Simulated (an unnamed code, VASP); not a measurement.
# Cross-check of W5N (N/W(100)) between VASP and the unnamed code

One calculation is typed for both programs; each brings its own data sets. How far apart do they land? Of the first pair: The structure shown is the start of the unnamed-code relaxation below; VASP solves that cell, so the two are compared at the walk's first step.

Program: the unnamed code. Level of theory: plane waves, with VASP 6.6.1 beside it; PBE. Results are calculated unless marked as measured.

## (1) The structure

The cell holds 6 atoms: 5 W and 1 N. Cell: a = 3.160 Å, b = 3.160 Å, c = 25.110 Å, α = 90.0°, β = 90.0°, γ = 90.0°. Vacuum lies along c.

## (2) the unnamed code: relaxation, PBE

The unnamed code runs on its default PAW (the set named soft_2) files.

The two programs are compared at the cell with which this relaxation starts, whose forces are those of its first step.

File input.yaml:

```yaml
crystal:
  lattice:
    - [3.16, 0.0, 0.0]
    - [0.0, 3.16, 0.0]
    - [0.0, 0.0, 25.1098318303]
  atoms:
    - { symbol: W, position: [0.0, 0.0, 0.3584253396] }
    - { symbol: W, position: [0.5, 0.5, 0.4213488991] }
    - { symbol: W, position: [0.0, 0.0, 0.4842393473] }
    - { symbol: W, position: [0.5, 0.5, 0.5497362958] }
    - { symbol: W, position: [0.0, 0.0, 0.606702842] }
    - { symbol: "N", position: [0.5, 0.5, 0.6415746604] }
kpoints:
  mp_grid: { grid: [12, 12, 1] }
hamiltonian:
  xc: pbe
scf:
  occupations: { method: fermi_dirac, width: 0.1 }
  convergence: { dr2_threshold: 1.0e-08 }
efield:
  axis: 3
  dipole_correction: true
  ramp_position: 0.97
  ramp_width: 0.06
relax:
  f_tol: 0.02
  max_steps: 60
  constraints: [{ sites: [0, 1] }]
output:
  write_potential: true
  write_density: true
  volumetric_format: npy
```

On the command line:

```bash
$ dft run input.yaml --threads 4 --pin off --max-ram 6144MiB --backend cpu --events-out ev --progress --plain --runs-dir out
```

Numbers of over 12 decimals in the logs are rounded to 6 here.

Output:

```text
Engine: dft, x86_64-unknown-linux-gnu
Pseudopotentials: kind: paw
Pseudopotential: W, paw, valence charge 14, recommended cutoff 420 eV (normal), W.paw
Pseudopotential: N, paw, valence charge 5, recommended cutoff 420 eV (normal), N.paw
Functional definition: PBE
  parameter kappa = 0.804
  parameter beta = 0.066725
  exchange = pbe_x(kappa = kappa, mu = beta*pi^2/3)
  correlation = pbe_c(beta = beta)
Crystal: 6 atoms, lattice volume = 250.737 Å³
Basis set: ecut = 420 eV, 4939 PW (Γ), exchange–correlation on 48×48×360 points (8 copies of the dense FFT grid, shifted against one another)
Bands: 45, of which v1, the nominal top of the filled ones, is band 38 counted from 1 (37 counted from 0)
Symmetry: 8 space group operations
Space group: P4mm (ITA 99), of the structure as read, at distance tolerance 6.3e-5 Å
k-points: 28 of 144
Non-local potential: W, projectors of the file, l = 0: 3, l = 1: 2, l = 2: 2, l = 3: 1
Non-local potential: N, projectors of the file, l = 0: 2, l = 1: 2, l = 2: 1
PAW form: soft (Blöchl's): semilocal exchange-correlation on the pseudo side does not see the compensation charge
PAW one-centre angular grid: W, 590 points (default); XC on 64 Gauss nodes
PAW one-centre angular grid: N, 110 points (default); XC on 64 Gauss nodes
Initial density: superposition of atomic densities (neutral atoms: chi_scale 0, normalization atom), corrected by the library's trained network
Initial wavefunctions: pseudopotential atomic-orbital guess
Functional: x = pbe(κ = 0.804, μ = 0.219515), c = pbe(β = 0.066725)
SCF iter   1: F=—  HF=-52303.751251 eV  |F-HF|=—  |Δ(HF+E_count)|=         —  Δρ=5.95e-3  dr2=6.93e-1  ethr=1.77e-3  p=-0.046 e·Å  D=-3.29e-2 V/Å  ΔV_dip=0.83 eV  dr2_dipole=2.92e-1  V_vac-E_F(+/−)=5.08/4.26 eV  ⟨swp⟩=8.9  Hψ=6266  notcnv=0
efield: sawtooth ramp at fractional position 0.9700 (set: `efield.ramp_position`, or a place that a band, a saddle search or an elastic batch's reference lends), width 0.0600; the density the first Hamiltonian is built on has a dipole p = -0.046 e·Å; the dipole correction subtracts the counter field D = -3.29e-2 V/Å, which shifts the + side's vacuum level by +0.83 eV against the − side's; the planar-averaged density in the ramp window peaks in size at 1.2e-5 e/Å³
preconditioner: auto → LDOS  [metal: Δε(μ)=0.024 eV  Ē_g=5.321 eV  σ=0.100 eV  W_gap=0.06  n_scr=52 (ndim 8)  ℏωp=13.9 eV  f_vac=0.586  D(μ)=4.41/eV (n_scr^D=14)  β→1.0]
SCF iter   2: F=—  HF=-52303.733678 eV  |F-HF|=—  |Δ(HF+E_count)|=   1.76e-2  Δρ=2.98e-3  dr2=6.70e-2  ethr=9.24e-4  p=-0.062 e·Å  D=-4.46e-2 V/Å  ΔV_dip=1.12 eV  dr2_dipole=3.81e-3  V_vac-E_F(+/−)=5.33/4.21 eV  ⟨swp⟩=2.1  Hψ=1632  notcnv=0
SCF iter   3: F=—  HF=-52303.729314 eV  |F-HF|=—  |Δ(HF+E_count)|=   4.36e-3  Δρ=1.11e-3  dr2=8.40e-3  ethr=8.93e-5  p=-0.057 e·Å  D=-4.09e-2 V/Å  ΔV_dip=1.03 eV  dr2_dipole=1.25e-5  V_vac-E_F(+/−)=5.24/4.21 eV  ⟨swp⟩=2.0  Hψ=1751  notcnv=0
SCF iter   4: F=—  HF=-52303.728690 eV  |F-HF|=—  |Δ(HF+E_count)|=   6.24e-4  Δρ=2.97e-4  dr2=3.69e-4  ethr=1.12e-5  p=-0.057 e·Å  D=-4.12e-2 V/Å  ΔV_dip=1.03 eV  dr2_dipole=1.14e-5  V_vac-E_F(+/−)=5.24/4.21 eV  ⟨swp⟩=2.3  Hψ=1709  notcnv=0
SCF iter   5: F=—  HF=-52303.728749 eV  |F-HF|=—  |Δ(HF+E_count)|=   5.87e-5  Δρ=1.02e-4  dr2=3.18e-5  ethr=4.91e-7  p=-0.057 e·Å  D=-4.13e-2 V/Å  ΔV_dip=1.04 eV  dr2_dipole=5.89e-6  V_vac-E_F(+/−)=5.24/4.21 eV  ⟨swp⟩=3.1  Hψ=2245  notcnv=0
SCF iter   6: F=—  HF=-52303.728747 eV  |F-HF|=—  |Δ(HF+E_count)|=   2.05e-6  Δρ=4.19e-5  dr2=5.22e-6  ethr=4.24e-8  p=-0.057 e·Å  D=-4.11e-2 V/Å  ΔV_dip=1.03 eV  dr2_dipole=1.24e-9  V_vac-E_F(+/−)=5.24/4.21 eV  ⟨swp⟩=2.5  Hψ=2077  notcnv=0
SCF iter   7: F=—  HF=-52303.728840 eV  |F-HF|=—  |Δ(HF+E_count)|=   9.31e-5  Δρ=1.24e-5  dr2=1.06e-6  ethr=6.95e-9  p=-0.057 e·Å  D=-4.11e-2 V/Å  ΔV_dip=1.03 eV  dr2_dipole=2.04e-8  V_vac-E_F(+/−)=5.24/4.21 eV  ⟨swp⟩=3.1  Hψ=2406  notcnv=0
SCF iter   8: F=—  HF=-52303.728841 eV  |F-HF|=—  |Δ(HF+E_count)|=   3.23e-7  Δρ=4.00e-6  dr2=8.18e-8  ethr=1.41e-9  p=-0.057 e·Å  D=-4.11e-2 V/Å  ΔV_dip=1.03 eV  dr2_dipole=1.41e-10  V_vac-E_F(+/−)=5.24/4.21 eV  ⟨swp⟩=2.2  Hψ=1653  notcnv=0
SCF iter   9: F=—  HF=-52303.728841 eV  |F-HF|=—  |Δ(HF+E_count)|=   9.02e-8  Δρ=1.64e-6  dr2=1.60e-8  ethr=1.33e-11  p=-0.057 e·Å  D=-4.11e-2 V/Å  ΔV_dip=1.03 eV  dr2_dipole=3.09e-10  V_vac-E_F(+/−)=5.24/4.21 eV  ⟨swp⟩=12.6  Hψ=10485  notcnv=0
SCF iter  10: F=-52303.728841 eV  HF=-52303.728841 eV  |F-HF|=2.76e-9  |Δ(HF+E_count)|=   1.36e-8  Δρ=5.65e-7  dr2=2.24e-9  ethr=1.33e-11  p=-0.057 e·Å  D=-4.11e-2 V/Å  ΔV_dip=1.03 eV  dr2_dipole=1.42e-10  V_vac-E_F(+/−)=5.24/4.21 eV  ⟨swp⟩=11.2  Hψ=9306  notcnv=0
SCF 1 converged in 10 iterations: F = -52303.728841 eV  dr2 = 2.24e-9
  greatest PAW one-centre occupation: 1.000 electrons in one spin orbital (limit 2), on the W atom at site 1 (counted from 0), in its partial waves of l = 0
[...]
preconditioner: auto → LDOS  [metal: Δε(μ)=0.029 eV  Ē_g=5.450 eV  σ=0.100 eV  W_gap=0.07  n_scr=52 (ndim 8)  ℏωp=13.9 eV  f_vac=0.584  D(μ)=5.29/eV (n_scr^D=14)  β→1.0]
[...]
SCF iter   6: F=—  HF=-52304.639089 eV  |F-HF|=—  |Δ(HF+E_count)|=   7.56e-5  Δρ=2.05e-6  dr2=4.77e-8  ethr=1.26e-9  p=0.035 e·Å  D=2.50e-2 V/Å  ΔV_dip=-0.63 eV  dr2_dipole=5.60e-9  V_vac-E_F(+/−)=3.55/4.18 eV  ⟨swp⟩=2.0  Hψ=1691  notcnv=0
SCF iter   7: F=—  HF=-52304.639089 eV  |F-HF|=—  |Δ(HF+E_count)|=   2.35e-8  Δρ=2.08e-6  dr2=3.62e-8  ethr=1.33e-11  p=0.035 e·Å  D=2.49e-2 V/Å  ΔV_dip=-0.63 eV  dr2_dipole=4.15e-9  V_vac-E_F(+/−)=3.55/4.18 eV  ⟨swp⟩=12.4  Hψ=10415  notcnv=0
SCF iter   8: F=-52304.639089 eV  HF=-52304.639089 eV  |F-HF|=1.91e-9  |Δ(HF+E_count)|=   3.45e-9  Δρ=6.67e-7  dr2=7.23e-9  ethr=1.33e-11  p=0.035 e·Å  D=2.49e-2 V/Å  ΔV_dip=-0.63 eV  dr2_dipole=1.94e-9  V_vac-E_F(+/−)=3.55/4.18 eV  ⟨swp⟩=9.5  Hψ=9466  notcnv=0
SCF 6 converged in 8 iterations: F = -52304.639089 eV  dr2 = 7.23e-9
relax step   6: F+E_penalty+E_count = -52304.63908885 eV  Δ(F+E_penalty+E_count) = +7.391e-6 eV  max|allowed force component| = 2.296e-2 eV/Å  Δτ_max = 0.0080 Å  (8 SCF iters, rejected (line search))
SCF iter   1: F=—  HF=-52304.639136 eV  |F-HF|=—  |Δ(HF+E_count)|=         —  Δρ=3.56e-4  dr2=2.11e-3  ethr=1.70e-5  p=0.035 e·Å  D=2.49e-2 V/Å  ΔV_dip=-0.63 eV  dr2_dipole=6.47e-4  V_vac-E_F(+/−)=3.55/4.18 eV  ⟨swp⟩=2.0  Hψ=2090  notcnv=0
efield: sawtooth ramp at fractional position 0.9700 (set: `efield.ramp_position`, or a place that a band, a saddle search or an elastic batch's reference lends), width 0.0600; the density the first Hamiltonian is built on has a dipole p = 0.035 e·Å; the dipole correction subtracts the counter field D = 2.49e-2 V/Å, which shifts the + side's vacuum level by -0.63 eV against the − side's; the planar-averaged density in the ramp window peaks in size at 2.1e-6 e/Å³
preconditioner: auto → LDOS  [metal: Δε(μ)=0.015 eV  Ē_g=5.446 eV  σ=0.100 eV  W_gap=0.04  n_scr=52 (ndim 8)  ℏωp=13.9 eV  f_vac=0.584  D(μ)=5.34/eV (n_scr^D=14)  β→1.0]
SCF iter   2: F=—  HF=-52304.639084 eV  |F-HF|=—  |Δ(HF+E_count)|=   5.21e-5  Δρ=9.19e-5  dr2=1.26e-4  ethr=2.81e-6  p=0.034 e·Å  D=2.48e-2 V/Å  ΔV_dip=-0.62 eV  dr2_dipole=3.04e-5  V_vac-E_F(+/−)=3.55/4.18 eV  ⟨swp⟩=1.4  Hψ=1496  notcnv=0
SCF iter   3: F=—  HF=-52304.639083 eV  |F-HF|=—  |Δ(HF+E_count)|=   1.19e-6  Δρ=2.49e-5  dr2=5.25e-6  ethr=1.68e-7  p=0.035 e·Å  D=2.49e-2 V/Å  ΔV_dip=-0.63 eV  dr2_dipole=7.60e-8  V_vac-E_F(+/−)=3.55/4.18 eV  ⟨swp⟩=2.1  Hψ=1808  notcnv=0
SCF iter   4: F=—  HF=-52304.639150 eV  |F-HF|=—  |Δ(HF+E_count)|=   6.65e-5  Δρ=6.70e-6  dr2=3.94e-7  ethr=6.99e-9  p=0.035 e·Å  D=2.49e-2 V/Å  ΔV_dip=-0.63 eV  dr2_dipole=9.29e-8  V_vac-E_F(+/−)=3.55/4.18 eV  ⟨swp⟩=2.6  Hψ=2255  notcnv=0
SCF iter   5: F=—  HF=-52304.639150 eV  |F-HF|=—  |Δ(HF+E_count)|=   5.99e-8  Δρ=3.02e-6  dr2=8.69e-8  ethr=5.26e-10  p=0.035 e·Å  D=2.50e-2 V/Å  ΔV_dip=-0.63 eV  dr2_dipole=2.32e-8  V_vac-E_F(+/−)=3.55/4.18 eV  ⟨swp⟩=3.1  Hψ=2309  notcnv=0
SCF iter   6: F=—  HF=-52304.639150 eV  |F-HF|=—  |Δ(HF+E_count)|=   7.29e-9  Δρ=1.19e-6  dr2=1.43e-8  ethr=1.16e-10  p=0.035 e·Å  D=2.50e-2 V/Å  ΔV_dip=-0.63 eV  dr2_dipole=1.89e-10  V_vac-E_F(+/−)=3.55/4.18 eV  ⟨swp⟩=2.3  Hψ=1727  notcnv=0
SCF iter   7: F=-52304.639150 eV  HF=-52304.639150 eV  |F-HF|=1.09e-10  |Δ(HF+E_count)|=   4.43e-9  Δρ=6.48e-7  dr2=2.08e-9  ethr=1.33e-11  p=0.035 e·Å  D=2.50e-2 V/Å  ΔV_dip=-0.63 eV  dr2_dipole=4.94e-11  V_vac-E_F(+/−)=3.55/4.18 eV  ⟨swp⟩=11.5  Hψ=9686  notcnv=0
SCF 7 converged in 7 iterations: F = -52304.639150 eV  dr2 = 2.08e-9
relax step   7: F+E_penalty+E_count = -52304.63914973 eV  Δ(F+E_penalty+E_count) = -5.349e-5 eV  max|allowed force component| = 2.606e-3 eV/Å  Δτ_max = 0.0038 Å  (7 SCF iters, accepted)
NSCF: frozen V_eff on 28 k-points
the band table was solved once a step of the walk had ended and its energy, with any forces and stress, was formed, with the checks that follow a solve (5950 applications of the Hamiltonian). They found nothing against the state; the energy, forces and stress were not computed again (output.eigenvalues in the input reference)
SCF converged after 7 iterations
Free energy (F): -52304.639150 eV
Harris-Foulkes:  -52304.639150 eV  (|F-HF|=1.09e-10)
Internal energy: -52304.463390 eV  (E = F + TS)
E sigma→0 (E₀):  -52304.551270 eV
Entropy (-TS):   -0.175760 eV (-29.293 meV/atom)
Fermi energy:    5.029781 eV
Dipole field:    D = 0.025004 V/Å  (p = 0.034648 e·Å, saw-weighted, corrected)
Work function:   Φ+ = 3.5474 eV   Φ− = 4.1752 eV
Levels:          The Fermi level and band energies are counted from a zero that moves with the ramp; work functions are not
--- Per-component energies (eV) ---
  E_band       = -1663.009156
  E_kinetic    = 2366.556944
  E_local      = -97403.225142  (includes V_loc(G=0)·N_el)
  E_nonlocal   = 50.793683
  E_hartree    = 47613.207101
  E_xc         = -1387.227558
  E_vxc        = -1260.346107  (∫ρ·V_xc dr)
  E_paw        = -42939.163021  (= ΣΔE_a)
  E_vpaw       = -643.389339  (= ΣTr[D̂ρ^β])
  E_aug_tail   = -0.000224  (compensation charges beyond the density's cutoff)
  E_efield     = 0.000433  (sawtooth field / dipole correction)
  E_vefield    = 0.188761  (∫n·V_field dr)
  E_ewald      = 39394.594393
  E_smearing   = -0.175760  (= −TS)
  E_closure    = -0.000000  (closes the sum)
  Σ components = -52304.639150   (vs F -52304.639150, Δ=0.00e0)
--- Forces (eV/Å), atoms counted from 1 ---
  atom   1  W      0.00000000    -0.00000000     1.46945795
  atom   2  W     -0.00000000     0.00000000    -1.46923921
  atom   3  W      0.00000000    -0.00000000     0.00019756
  atom   4  W     -0.00000000     0.00000000    -0.00260600
  atom   5  W      0.00000000     0.00000000     0.00091630
  atom   6  N      0.00000000    -0.00000000     0.00130295
  max |Σ_I F_I| component: 2.96e-5 eV/Å
--- Band table (eV; the first three rows and the last of 28) ---
  k-point 0: bands = [... 34 lower, 4.0885, 4.1218, 4.1817, 4.7216, 4.9359, 5.0261, 5.0261, 5.1308, ... 3 higher]
  k-point 1: bands = [... 34 lower, 3.8482, 4.3581, 4.4611, 4.6989, 4.7403, 5.0865, 5.3037, 5.3998, ... 3 higher]
  k-point 2: bands = [... 34 lower, 3.6267, 4.1607, 4.3098, 4.9153, 5.0161, 5.2322, 5.5344, 5.7568, ... 3 higher]
  k-point 27: bands = [... 34 lower, 4.1704, 4.1704, 5.8976, 6.8775, 6.9742, 7.1377, 7.1377, 7.1440, ... 3 higher]
--- Relaxed structure (7 steps of the walk, 6 accepted, 0 SCFs on fresh bases) ---
  F+E_penalty+E_count = -52304.63914973 eV   max|allowed force component| = 2.606e-3 eV/Å
  atoms:
    - { symbol: W, position: [0.0, 0.0, 0.3584253396] }
    - { symbol: W, position: [0.500000, 0.500000, 0.4213488991] }
    - { symbol: W, position: [1.7499483920202355e-18, 0, 0.485373] }
    - { symbol: W, position: [0.500000, 0.500000, 0.548039] }
    - { symbol: W, position: [1.8027363092377e-17, 0, 0.618380] }
    - { symbol: N, position: [0.500000, 0.500000, 0.631763] }
```

Wall time 44 s (4 threads of Intel Xeon Platinum 8259CL at 2.50GHz (Skylake/Cascade Lake), shared host); peak memory 0.75 GiB.

The column dr2 measures how far the density is from self-consistency, as an energy; F and HF (Harris–Foulkes) agree once it is small.

(Continued in part 2 of 3.)

[Lines on the potential files, build, host, timing and source positions are cut from VASP's logs without a mark.]

[Logs are printed without paths, hosts, clocks, repeated set-up lines and the standing remarks that a program may print on its own settings, such as how far it seeks lower states.]

[Hosts, paths, dates, database ids (printed as entryN), source tags and the programs' standing remarks are cut or masked in the printed files.]

[VASP runs that did not converge can be left out without a line of their own.]
